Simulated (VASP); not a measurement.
Computed with vdW-DF2, VASP's PBE PAW potentials (set 64) (plane waves; VASP 6.6.1).

VASP ran on this input.

INCAR:
```
! general
SYSTEM   = Cu3Au
PREC     = Accurate
ENCUT    = 520
LREAL    = F
LASPH    = T

! electronic loop
EDIFF    = 1E-6
NELM     = 100
ALGO     = Normal
LMAXMIX  = 6

! smearing
ISMEAR   = 1
SIGMA    = 0.1

! functional
GGA      = ML
LUSE_VDW = T
AGGAC    = 0.0
ZAB_VDW  = -1.8867

! ions
IBRION   = 2
NSW      = 60
ISIF     = 3
EDIFFG   = -0.02

! output
LWAVE    = F
LCHARG   = F
```

**POSCAR**
```
Cu3Au
1.0
  3.9179434190   0.0000000000   0.0000000000
  0.0000000000   3.9179434190   0.0000000000
  0.0000000000   0.0000000000   3.9179434190
Cu Au
3 1
Direct
  0.0000000000   0.5000000000   0.5000000000
  0.5000000000   0.0000000000   0.5000000000
  0.5000000000   0.5000000000   0.0000000000
  0.0000000000   0.0000000000   0.0000000000
```

File KPOINTS:
```
Automatic mesh
0
Gamma
7 7 7
0 0 0
```

POTCAR, in this order: Cu Au (PBE.64 set). Program: vasp_std.

The resulting files:

File OSZICAR:
```
       N       E                     dE             d eps       ncg     rms          rms(c)
DAV:   1     0.375552977165E+03    0.37555E+03   -0.20773E+04  1040   0.264E+03
DAV:   2     0.347600518101E+02   -0.34079E+03   -0.33131E+03  1044   0.442E+02
DAV:   3    -0.211850115085E+01   -0.36879E+02   -0.34709E+02  1382   0.182E+02
DAV:   4    -0.336689653195E+01   -0.12484E+01   -0.12233E+01  1402   0.366E+01
DAV:   5    -0.339256070985E+01   -0.25664E-01   -0.25618E-01  1442   0.358E+00    0.122E+01
DAV:   6    -0.225207236367E+01    0.11405E+01   -0.22230E+01  1216   0.101E+02    0.662E+00
DAV:   7    -0.134087510643E+01    0.91120E+00   -0.53884E+00  1234   0.749E+01    0.334E+00
DAV:   8    -0.134407471924E+01   -0.31996E-02   -0.33410E-01  1438   0.659E+00    0.236E+00
DAV:   9    -0.135227814776E+01   -0.82034E-02   -0.21210E-01  1620   0.109E+01    0.157E+00
DAV:  10    -0.132811561320E+01    0.24163E-01   -0.12130E-01  1656   0.966E+00    0.187E-01
DAV:  11    -0.132889493636E+01   -0.77932E-03   -0.12570E-02  1560   0.153E+00    0.166E-01
DAV:  12    -0.132879861719E+01    0.96319E-04   -0.33416E-04  1524   0.214E-01    0.527E-02
DAV:  13    -0.132876191618E+01    0.36701E-04   -0.16797E-04  1302   0.140E-01    0.124E-02
DAV:  14    -0.132876096232E+01    0.95386E-06   -0.11124E-05  1316   0.374E-02    0.205E-03
DAV:  15    -0.132876059165E+01    0.37067E-06   -0.64607E-07   580   0.135E-02
   1 F= -.13287606E+01 E0= -.13285784E+01  d E =-.132876E+01
       N       E                     dE             d eps       ncg     rms          rms(c)
DAV:   1    -0.134599564137E+01   -0.17235E-01   -0.27390E-01  1174   0.964E+00    0.103E+00
DAV:   2    -0.133591598290E+01    0.10080E-01   -0.16118E-01  1128   0.925E+00    0.508E-01
DAV:   3    -0.132944539393E+01    0.64706E-02   -0.39663E-02  1116   0.546E+00    0.214E-01
DAV:   4    -0.132912547663E+01    0.31992E-03   -0.15159E-03  1570   0.641E-01    0.150E-01
DAV:   5    -0.132897028203E+01    0.15519E-03   -0.80299E-04  1634   0.665E-01    0.605E-02
DAV:   6    -0.132891853862E+01    0.51743E-04   -0.17357E-04  1632   0.242E-01    0.194E-02
DAV:   7    -0.132891811606E+01    0.42256E-06   -0.42533E-05  1602   0.873E-02    0.718E-03
DAV:   8    -0.132891889829E+01   -0.78223E-06   -0.46695E-06   906   0.278E-02
   2 F= -.13289189E+01 E0= -.13288155E+01  d E =-.158307E-03
```

OUTCAR:
```
------------------------ aborting loop because EDIFF is reached ----------------------------------------
  FORCE on cell =-STRESS in cart. coord.  units (eV):
  Direction    XX          YY          ZZ          XY          YZ          ZX
  --------------------------------------------------------------------------------------
  Total       -0.0344362     -0.0344362     -0.0344362      0.0000000      0.0000000      0.0000000
  in kB       -0.9133667     -0.9133667     -0.9133667      0.0000000      0.0000000      0.0000000
  external PRESSURE =      -0.9133667 kB  Pullay stress =       0.0000000 kB
  volume of cell :       60.41
      direct lattice vectors                 reciprocal lattice vectors
     3.923680499 -0.000000000 -0.000000000     0.254862749  0.000000000 -0.000000000
    -0.000000000  3.923680499 -0.000000000     0.000000000  0.254862749  0.000000000
     0.000000000 -0.000000000  3.923680499     0.000000000  0.000000000  0.254862749
  FREE ENERGIE OF THE ION-ELECTRON SYSTEM (eV)
  ---------------------------------------------------
  free  energy   TOTEN  =        -1.3289188983 eV

  energy  without entropy=       -1.3286085690  energy(sigma->0) =       -1.32881546

 reached required accuracy - stopping structural energy minimisation
```
(Selected blocks of OUTCAR.)

**CONTCAR**
```
Cu3Au
   1.00000000000000
     3.9236804994555299   -0.0000000000000000   -0.0000000000000000
    -0.0000000000000000    3.9236804994555299   -0.0000000000000000
     0.0000000000000000   -0.0000000000000000    3.9236804994555299
  Cu              Au
     3     1
Direct
     0.0000000000000000    0.5000000000000000    0.5000000000000000
     0.5000000000000000    0.0000000000000000    0.5000000000000000
     0.5000000000000000    0.5000000000000000    0.0000000000000000
     0.0000000000000000    0.0000000000000000    0.0000000000000000
```

The compound is Cu3Au in the L1_2 structure. This run relaxes it. Symmetry was kept, so distortions that lower it aren't found. The start is the result of an earlier pass.
